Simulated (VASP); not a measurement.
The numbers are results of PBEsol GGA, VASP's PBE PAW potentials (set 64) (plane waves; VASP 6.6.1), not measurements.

A VASP calculation is set up with these files.

INCAR:
```
ALGO=Fast
EDIFF=1E-5
EDIFFG=-0.03
ENCUT=400
GGA=PS
IBRION=2
ISIF=2
ISMEAR=1
LASPH=.True.
LCHARG=.False.
LMAXMIX=6
LREAL=.False.
LWAVE=.False.
NELM=100
NELMIN=4
NSW=20
PREC=Normal
SIGMA=0.1
SYSTEM=Cu3Au
```

**KPOINTS**
```
Automatic mesh
0
Gamma
11 11 11
0 0 0
```

POSCAR:
```
Cu3Au
1
    3.7161498275     0.0000000000     0.0000000000
    0.0000000000     3.7161498275     0.0000000000
    0.0000000000     0.0000000000     3.7161498275
Cu Au
3 1
Direct
  0.0000000000   0.5000000000   0.5000000000
  0.5000000000   0.0000000000   0.5000000000
  0.5000000000   0.5000000000   0.0000000000
  0.0000000000   0.0000000000   0.0000000000
```

POTCAR, in this order: Cu Au (PBE.64 set). Program: vasp_std.

Unless said otherwise, spin-orbit coupling is left out, though it shifts the bands of the heavy elements here.

**Question.** Estimate the energy per atom (σ→0), band gap (on the k-mesh).

**Answer.** 
```
Item                                                         Value
------------------------  ----------------------------------------
energy per atom (σ→0)                               -4.263 eV/atom
band gap (on the k-mesh)  none (metal, semimetal or under 0.01 eV)
```

OSZICAR:
```
...
RMM:  11    -0.170524444580E+02   -0.65767E-02   -0.61041E-02  3129   0.167E+00    0.543E-01
RMM:  12    -0.170523725914E+02    0.71867E-04   -0.51365E-03  3139   0.746E-01    0.460E-01
RMM:  13    -0.170534800978E+02   -0.11075E-02   -0.28948E-03  3451   0.341E-01    0.591E-01
RMM:  14    -0.170506766783E+02    0.28034E-02   -0.86651E-03  3609   0.105E+00    0.118E-01
RMM:  15    -0.170506527451E+02    0.23933E-04   -0.45994E-04  3101   0.168E-01    0.632E-02
RMM:  16    -0.170506174811E+02    0.35264E-04   -0.16798E-04  2808   0.147E-01    0.606E-02
RMM:  17    -0.170506187300E+02   -0.12490E-05   -0.56966E-05  2295   0.572E-02
   1 F= -.17050619E+02 E0= -.17050506E+02  d E =-.170506E+02
```

The compound is Cu3Au in the L1_2 structure. It was relaxed first.
